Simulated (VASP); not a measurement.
# LaSb (P2_1/m) in VASP: single point with r2SCAN

Aim: the single point of LaSb with r2SCAN.

All numbers are computed with VASP 6.6.1; they aren't measurements. Logs are shortened: lines on timing, memory, paths and dates and some standing lists are left out, and cuts for length are marked.

## 1. The cell of the first run

The structure is monoclinic, space group P2_1/m (No. 11). Conventional cell: a = 5.442 Å, b = 6.501 Å, c = 5.557 Å, α = 90.00°, β = 117.95°, γ = 90.00°. Within 4.2 Å of La (site symmetry m) lie 5 Sb at 3.21 to 3.25 Å. Within 4.2 Å of Sb (site symmetry m) lie 5 La at 3.21 to 3.25 Å.

## 2. Single point, r2SCAN (shear xy strain +4.7%)

Contents of POSCAR:

```
LaSb
1.0
    5.5550743706      0.1313775089      0.0000000000
   -2.6637609251      4.7451467704      0.0000000000
    0.0000000000      0.0000000000      6.5014741824
La Sb
2 2
Direct
    0.3274624486      0.6670977591     -0.0625000000
    0.6725375514      0.3329022409      0.4375000000
    0.3264070817      0.6671075857      0.4375000000
    0.6735929183      0.3328924143      0.9375000000
```

Contents of INCAR.step1:

```
ALGO = Normal
EDIFF = 1E-5
ENCUT = 550
GGA = PE
GGA_COMPAT = F
ISMEAR = -1
LASPH = T
LCHARG = F
LMAXMIX = 6
LREAL = F
LWAVE = T
NBANDS = 34
NELM = 200
PREC = Accurate
SIGMA = 0.02
```

Contents of INCAR.step2:

```
ALGO = Normal
EDIFF = 1E-6
ENCUT = 550
GGA_COMPAT = F
ISIF = 2
ISMEAR = -1
ISTART = 1
LASPH = T
LCHARG = F
LMAXMIX = 6
LMIXTAU = T
LREAL = F
LWAVE = F
METAGGA = R2SCAN
NBANDS = 34
NELM = 200
PREC = Accurate
SIGMA = 0.02
```

Contents of KPOINTS:

```
k-points
0
Gamma
  6 6 4
```

Potentials or basis: VASP PAW PBE potentials, release 64 (La, Sb_d_GW).

Started as:

```console
$ cat potpaw_PBE.64/La/POTCAR potpaw_PBE.64/Sb_d_GW/POTCAR > POTCAR
$ cp INCAR.step1 INCAR
$ mpirun -np 1 vasp_std > vasp.out
$ cp INCAR.step2 INCAR
$ mpirun -np 1 vasp_std > vasp.out
```

OUTCAR:

```text
EDIFF = 1E-6
   ENCUT = 550
   ISIF = 2
   ISMEAR = -1
   ISTART = 1
   LASPH = T
   LREAL = F
   METAGGA = R2SCAN
   NELM = 200
   PREC = Accurate

 ion  position               nearest neighbor table
   1  0.327  0.667  0.938-   4 3.21   4 3.21   4 3.21   3 3.25   3 3.25
   2  0.673  0.333  0.438-   3 3.21   3 3.21   3 3.21   4 3.25   4 3.25
   3  0.326  0.667  0.438-   2 3.21   2 3.21   2 3.21   1 3.25   1 3.25
   4  0.674  0.333  0.938-   1 3.21   1 3.21   1 3.21   2 3.25   2 3.25

  Warning from LATTYP: Monoclinic adjustment (A1->A3, A2->A1, A3->A2)!
  LATTYP: Found a simple monoclinic cell.
 ALAT       =     5.4416946018
 B/A-ratio  =     1.1947517562
 C/A-ratio  =     1.0211208271
 COS(beta)  =    -0.4687556218

  Lattice vectors:

 A1 = (  -2.6637609251,   4.7451467704,   0.0000000000)
 A2 = (   0.0000000000,   0.0000000000,   6.5014741824)
 A3 = (   5.5550743706,   0.1313775089,   0.0000000000)

Analysis of symmetry for initial positions (statically):
=====================================================================
 Subroutine PRICEL returns:
 Original cell was already a primitive cell.

 Routine SETGRP: Setting up the symmetry group for a
 simple monoclinic supercell.

 Subroutine GETGRP returns: Found  4 space group operations
 (whereof  1 operations were pure point group operations)
 out of a pool of  4 trial point group operations.

The static configuration has the point symmetry C_1 .
 The point group associated with its full space group is C_2h.

Analysis of symmetry for dynamics (positions and initial velocities):
=====================================================================
 Subroutine PRICEL returns:
 Original cell was already a primitive cell.

 Routine SETGRP: Setting up the symmetry group for a
 simple monoclinic supercell.

 Subroutine GETGRP returns: Found  4 space group operations
 (whereof  1 operations were pure point group operations)
 out of a pool of  4 trial point group operations.

The dynamic configuration has the point symmetry C_1 .
 The point group associated with its full space group is C_2h.

 Subroutine INISYM returns: Found  4 space group operations
 (whereof  1 operations are pure point group operations),
 and found     1 'primitive' translations

----------------------------------------------------------------------------------------

                                     Primitive cell

  volume of cell :     173.6518

  direct lattice vectors                    reciprocal lattice vectors
     5.555074371  0.131377509  0.000000000     0.177656966  0.099730463  0.000000000
    -2.663760925  4.745146770  0.000000000    -0.004918737  0.207980429  0.000000000
     0.000000000  0.000000000  6.501474182     0.000000000  0.000000000  0.153811270

  length of vectors
     5.556627692  5.441694602  6.501474182     0.203735522  0.208038585  0.153811270

  position of ions in fractional coordinates (direct lattice)
     0.327462449  0.667097759  0.937500000
     0.672537551  0.332902241  0.437500000
     0.326407082  0.667107586  0.437500000
     0.673592918  0.332892414  0.937500000

  ion indices of the primitive-cell ions
   primitive index   ion index
                 1           1
                 2           2
                 3           3
                 4           4

----------------------------------------------------------------------------------------

 KPOINTS: k-points

Automatic generation of k-mesh.
 Grid dimensions read from file:
 generate k-points for:    6    6    4

 Generating k-lattice:

  Cartesian coordinates                     Fractional coordinates (reciprocal lattice)
     0.029609494  0.016621744  0.000000000     0.166666667  0.000000000  0.000000000
    -0.000819790  0.034663405  0.000000000     0.000000000  0.166666667  0.000000000
     0.000000000  0.000000000  0.038452817     0.000000000  0.000000000  0.250000000

  Length of vectors
     0.033955920  0.034673097  0.038452817

  Shift w.r.t. Gamma in fractional coordinates (k-lattice)
     0.000000000  0.000000000  0.000000000

 Subroutine IBZKPT returns following result:
 ===========================================

 Found     60 irreducible k-points:

 Following reciprocal coordinates:
            Coordinates               Weight
  0.000000  0.000000  0.000000      1.000000
  0.166667  0.000000  0.000000      2.000000
  0.333333  0.000000  0.000000      2.000000
  0.500000  0.000000  0.000000      1.000000
 -0.000000  0.166667  0.000000      2.000000
  0.166667  0.166667  0.000000      2.000000
[... 16 lines left out ...]
  0.333333  0.000000  0.250000      4.000000
  0.500000  0.000000  0.250000      2.000000
 [... further k-points ...]
   k-points           NKPTS =     60   k-points in BZ     NKDIM =     60   number of bands    NBANDS=     34
   number of dos      NEDOS =    301   number of ions     NIONS =      4
   total plane-waves  NPLWV = 100800
   dimension x,y,z NGX =    48 NGY =   42 NGZ =   50
   dimension x,y,z NGXF=    96 NGYF=   84 NGZF=  100
   ions per type =               2   2
   NGX,Y,Z   is equivalent  to a cutoff of  14.36, 12.83, 12.79 a.u.
   NGXF,Y,Z  is equivalent  to a cutoff of  28.72, 25.66, 25.57 a.u.
 SYSTEM =  unknown system
   PREC   = accura    normal or accurate (medium, high low for compatibility)
   ISTART =      1    job   : 0-new  1-cont  2-samecut
   ICHARG =      0    charge: 1-file 2-atom 10-const
   ISPIN  =      1    spin polarized calculation?
   LNONCOLLINEAR =      F non collinear calculations
   LSORBIT =      F    spin-orbit coupling
   LASPH  =      T    aspherical Exc in radial PAW
   ENCUT  =  550.0 eV  40.42 Ry    6.36 a.u.  10.63 10.41 12.43*2*pi/ulx,y,z
   NELM   =    200;   NELMIN=  2; NELMDL=  0     # of ELM steps
   EDIFF  = 0.1E-05   stopping-criterion for ELM
   LREAL  =      F    real-space projection
   EDIFFG = 0.1E-04   stopping-criterion for IOM
   NSW    =      0    number of steps for IOM
   IBRION =     -1    ionic relax: 0-MD 1-quasi-New 2-CG
   NFREE  =      0    steps in history (QN), initial steepest desc. (CG)
   ISIF   =      2    stress and relaxation
   ISYM   =      2    0-nonsym 1-usesym 2-fastsym
   POTIM  = 0.5000    time-step for ionic-motion
   TEBEG  =    0.0;   TEEND  =   0.0 temperature during run
   PSTRESS=    0.0 pullay stress
   NELECT =      52.0000    total number of electrons
   NUPDOWN=      -1.0000    fix difference up-down
   EMIN   =  10.00;   EMAX   =-10.00  energy-range for DOS
   EFERMI =   0.00;   METHOD = LEGACY
   ISMEAR =    -1;   SIGMA  =   0.02  broadening in eV -4-tet -1-fermi 0-gaus
   EFERMI_NEDOS =   21; number of points for ismear=-14 and -15
   IALGO  =     38    algorithm
   IMIX   =      4    mixing-type and parameters
     AMIX     =   0.40;   BMIX     =  1.00
     AMIX_MAG =   1.60;   BMIX_MAG =  1.00
  volume/ion in A,a.u.               =      43.41       292.97
  Fermi-wavevector in a.u.,A,eV,Ry     =   1.095257  2.069736 16.321396  1.199589
  Thomas-Fermi vector in A             =   2.231578
   LORBIT       =      0    0 simple, 1 ext, 2 COOP (PROOUT), +10 PAW based schemes
   METAGGA = R2SCAN    functional components
   LHFCALC =     F    Hartree Fock is set to
   AEXX    =    0.0000 exact exchange contribution
   IVDW    =     0    specifies the selected vdW correction
   LEPSILON=     F    determine dielectric tensor
   LRPA    =     F    only Hartree local field effects (RPA)
 non-spin polarized calculation
  energy-cutoff  :      550.00
  volume of cell :      173.65
 maximum number of plane-waves:      5118
 NGX is ok and might be reduce to    48
   NGX = 21   NGY = 21   NGZ = 25

 number of electron      52.0000001 magnetization

 Free energy of the ion-electron system (eV)
  ---------------------------------------------------
  ext. energy  EPLUGINS =         0.00000000
  ---------------------------------------------------
  free energy    TOTEN  =      -116.05223152 eV

  energy without entropy =     -116.05217964  energy(sigma->0) =     -116.05220558

 E-fermi :   4.1347     XC(G=0):  -8.8106

 val. band max:        4.0539354636   @ k =   0.0000   0.0000   0.0000
 cond. band min:       4.2295837698   @ k =   0.3333   0.3333   0.0000
 fundamental gap:      0.1756483062
 Fermi energy:         4.1347354928

 k-point     1 :       0.0000    0.0000    0.0000
  band No.  band energies     occupation
      1     -30.1621      2.00000
      2     -30.1450      2.00000
      3     -24.3529      2.00000
      4     -24.3459      2.00000
      5     -24.3447      2.00000
      6     -24.3443      2.00000
[... 26 lines left out ...]
     33       6.1672      0.00000
     34       6.1740      0.00000

 k-point     2 :       0.1667    0.0000    0.0000
  band No.  band energies     occupation
      1     -30.1608      2.00000
      2     -30.1458      2.00000
      3     -24.3531      2.00000
      4     -24.3476      2.00000
      5     -24.3445      2.00000
      6     -24.3439      2.00000
[... 26 lines left out ...]
     33       6.1586      0.00000
     34       6.1846      0.00000

 k-point     3 :       0.3333    0.0000    0.0000
  band No.  band energies     occupation
      1     -30.1578      2.00000
      2     -30.1479      2.00000
      3     -24.3530      2.00000
      4     -24.3498      2.00000
      5     -24.3442      2.00000
      6     -24.3434      2.00000
[... 26 lines left out ...]
     33       6.1458      0.00000
     34       6.1659      0.00000
[... 704 lines left out ...]
 k-point    23 :       0.3333    0.0000    0.2500
  band No.  band energies     occupation
      1     -30.1558      2.00000
      2     -30.1488      2.00000
      3     -24.3544      2.00000
      4     -24.3521      2.00000
      5     -24.3442      2.00000
      6     -24.3436      2.00000
[... 26 lines left out ...]
     33       6.1497      0.00000
     34       6.1602      0.00000

 k-point    24 :       0.5000    0.0000    0.2500
  band No.  band energies     occupation
      1     -30.1542      2.00000
      2     -30.1500      2.00000
      3     -24.3543      2.00000
      4     -24.3531      2.00000
      5     -24.3440      2.00000
      6     -24.3434      2.00000
[... 26 lines left out ...]
     33       6.1303      0.00000
     34       6.1613      0.00000

 [... further k-points ...]

------------------------ aborting loop because EDIFF is reached ----------------------------------------

  FORCE on cell =-STRESS in cart. coord.  units (eV):
  Direction    XX          YY          ZZ          XY          YZ          ZX
  --------------------------------------------------------------------------------------
  -------------------------------------------------------------------------------------
  Total       -0.2255780     -0.1501507     -0.1772522     -0.0465654      0.0000000      0.0000000
  in kB       -2.0812679     -1.3853476     -1.6353965     -0.4296299      0.0000000      0.0000000
  external PRESSURE =      -1.7006706 kB  Pullay stress =       0.0000000 kB

 VOLUME and BASIS-vectors are now :
 -----------------------------------------------------------------------------
  energy-cutoff  :      550.00
  volume of cell :      173.65
      direct lattice vectors                 reciprocal lattice vectors
     5.555074371  0.131377509  0.000000000     0.177656966  0.099730463  0.000000000
    -2.663760925  4.745146770  0.000000000    -0.004918737  0.207980429  0.000000000
     0.000000000  0.000000000  6.501474182     0.000000000  0.000000000  0.153811270

 POSITION                                       TOTAL-FORCE (eV/Angst)
 -----------------------------------------------------------------------------------
      0.04209      3.20850      6.09513         0.000157      0.000732      0.000000
      2.84922      1.66803      2.84439        -0.000157     -0.000732      0.000000
      0.03620      3.20841      2.84439         0.001003     -0.000637      0.000000
      2.85511      1.66812      6.09513        -0.001003      0.000637      0.000000
 -----------------------------------------------------------------------------------
    total drift:                                0.000000     -0.000000     -0.000305

  FREE ENERGIE OF THE ION-ELECTRON SYSTEM (eV)
  ---------------------------------------------------
  free  energy   TOTEN  =      -116.0522315182 eV

  energy  without entropy=     -116.0521796395  energy(sigma->0) =     -116.05220558
```

Run time: 22 min. Hardware: 1 thread of Intel Xeon 6975P-C (Granite Rapids), shared host; peak memory 0.66 GiB.

Results:

| Property | Result |
| --- | --- |
| Free energy | -116.0522 eV |
| Pressure | -0.2 GPa |
| Band gap on the k mesh | 0.18 eV (least direct gap 0.57 eV) |

Levels at points of the mesh, in eV from the valence-band top:
```tsv
k point	band 24	band 25	band 26	band 27	band 28	band 29
(0.00, 0.00, 0.00)	-1.66	-1.48	0.00	0.93	1.07	1.44
(0.50, 0.00, 0.00)	-1.29	-1.12	-0.66	0.71	1.16	1.45
(0.00, 0.50, 0.00)	-1.26	-1.09	-0.69	0.62	1.27	1.39
(0.50, 0.50, 0.00)	-1.23	-1.06	-0.65	0.54	1.32	1.33
(0.00, 0.00, 0.50)	-1.94	-1.89	-1.89	1.81	1.81	1.88
(0.50, 0.00, 0.50)	-1.63	-1.27	-1.27	1.49	1.49	1.90
(0.00, 0.50, 0.50)	-1.62	-1.31	-1.31	1.55	1.55	1.89
(0.50, 0.50, 0.50)	-1.60	-1.32	-1.32	1.59	1.59	1.86
```

Caveat: the cell differs from its parent crystal (shear xy strain +4.7%); the PAW data sets were made with another functional, which shifts forces and pressure a little; spin-orbit coupling is left out, which moves the levels of the heavy elements.
